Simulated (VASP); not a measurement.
Method: PBE GGA, VASP's PBE PAW potentials (set 64) (plane waves; VASP).

VASP input:

POSCAR:
```
B31N31O
14.497770
  0.4999999880   0.0000000000   0.0000000000
  0.0000000000   0.4999999880   0.0000000000
  0.0000000000   0.0000000000   0.4999999880
B N O
31 31 1
direct
  0.4995717607   0.0018515962   0.0012797080
  0.7481033249   0.2490573402   0.0022173144
  0.7481362018   0.0027053816   0.2485670506
  0.9997054686   0.0008528517   0.0003937542
  0.2521616402   0.2492044867   0.0013069661
  0.4993008761   0.4977630540   0.0022540816
  0.7512536664   0.7485190684   0.0007873913
  0.2522580370   0.0018456192   0.2486358011
  0.7538237330   0.5035094791   0.2486796121
  0.4994496145   0.0029039449   0.4971561060
  0.7538505833   0.2492388796   0.5029804078
  0.7512647222   0.0013239705   0.7480205430
  0.9988313140   0.5008553681   0.0007665362
  0.2512859245   0.7493398974   0.0003926908
  0.9997238626   0.2490012422   0.2485136404
  0.2529732168   0.4978098027   0.2485411851
  0.4993459432   0.7494120194   0.2485064036
  0.9989503774   0.0013594630   0.5003957889
  0.2531407430   0.2492110527   0.4971598622
  0.4994457830   0.5036079378   0.5029382511
  0.7515047704   0.7497099497   0.5006601914
  0.2513352300   0.0009708361   0.7487947078
  0.4993386771   0.2491390978   0.7488160653
  0.7514140489   0.5012131462   0.7490900854
  0.9997839792   0.7493988381   0.2490830231
  0.9999255496   0.5012322917   0.5007360791
  0.2515996615   0.7486297681   0.5004090249
  0.9997370094   0.2496261826   0.7488577633
  0.2516057942   0.5009595534   0.7479753617
  0.4998660356   0.7494830154   0.7488383476
  0.9993777601   0.7490497028   0.7485307797
  0.6345759086   0.1133722133   0.1128866149
  0.8738206094   0.3746820324   0.1261117893
  0.8738790055   0.1266838588   0.3741941452
  0.1248823633   0.1249204659   0.1244400044
  0.3637056631   0.3841613437   0.1129316510
  0.6249805374   0.6234394139   0.1261615761
  0.8762270877   0.8738202021   0.1238276581
  0.3638913395   0.1136467946   0.3834886376
  0.8763502277   0.6260806762   0.3747308161
  0.6250799579   0.1267589157   0.6229511734
  0.8763058166   0.3752550503   0.6255253623
  0.8762504960   0.1243288225   0.8733410840
  0.1241850871   0.6259101484   0.1237940112
  0.3753038948   0.8745999205   0.1243792242
  0.1255508583   0.3749259384   0.3742995793
  0.3769698259   0.6235942675   0.3741522321
  0.6252546466   0.8753390154   0.3743015698
  0.1242594949   0.1244290350   0.6252957682
  0.3769978831   0.3747630839   0.6228745800
  0.6255705433   0.6260888584   0.6254950295
  0.8751479528   0.8752156923   0.6242673115
  0.3753075169   0.1249853142   0.8740581895
  0.6251309016   0.3748829387   0.8747272605
  0.8750967635   0.6247634017   0.8746056896
  0.1236964780   0.8733417151   0.3749564144
  0.1253983659   0.6248540009   0.6243083520
  0.3746689464   0.8740352365   0.6252975149
  0.1235876104   0.3754807798   0.8727803741
  0.3746284206   0.6259032032   0.8733363795
  0.6258465362   0.8733641775   0.8727920000
  0.1251714656   0.8748491822   0.8743197738
  0.6374004861   0.3871544638   0.3865387099
```

**KPOINTS**
```
Automatic mesh
0
Gamma
1 1 1
0 0 0
```

**INCAR**
```
# general
SYSTEM     = B31N31O
PREC       = Normal
ENCUT      = 400
LREAL      = Auto   # projection in real space or not
LASPH      = .TRUE.   # aspherical one-centre terms
ISYM       = 0
NELECT     = 255.0

# electronic loop
EDIFF      = 1E-6   # SCF stop (eV)
NELM       = 100   # most electronic steps
NELMIN     = 4
ALGO       = Fast   # Davidson, then RMM-DIIS

# smearing
ISMEAR     = 0   # Gaussian
SIGMA      = 0.05   # width (eV)

# functional
GGA        = PE   # PBE

# spin
ISPIN      = 2
MAGMOM     = 63*0.0476
NUPDOWN    = 3

# output
LWAVE      = .TRUE.
LCHARG     = .FALSE.
LORBIT     = 11   # lm-projected

# other
LHYPERFINE = .TRUE.
```

POTCAR, in this order: B N O (PBE.64 set). Program: vasp_gam. Read from the step before: WAVECAR.

At this cut-off the stress carries a Pulay error, which pulls relaxed volumes low. The cell is charged, with a uniform compensating background.  The supercell is sampled at Γ alone, which is coarse: total energies, pressure and levels can be off, energies of defects by several tenths of an eV.

NUPDOWN holds the cell at three unpaired electrons. This is an excited high-spin state, not the ground state: the highest filled spin-up level (11.15 eV) lies above the lowest empty spin-down level (8.27 eV).

Estimate the energy per atom (σ→0) and pressure in this state.

```
Property                       Result
---------------------  --------------
energy per atom (σ→0)  -8.425 eV/atom
pressure                     1.38 GPa
```

OSZICAR:
```
       N       E                     dE             d eps       ncg     rms          rms(c)
DAV:   1    -0.530767415732E+03   -0.53077E+03   -0.19601E-05   824   0.131E-02    0.401E-03
RMM:   2    -0.530767415463E+03    0.26935E-06   -0.25889E-06   456   0.432E-03    0.213E-03
RMM:   3    -0.530767415484E+03   -0.21202E-07   -0.49642E-07   472   0.178E-03    0.116E-03
RMM:   4    -0.530767415472E+03    0.11660E-07   -0.11832E-07   392   0.794E-04
   1 F= -.53076742E+03 E0= -.53076742E+03  d E =-.239728E-12  mag=     3.0000
```

The cell is a supercell with a defect, built from BN (zinc blende): O_N-vac_B, charge -1.
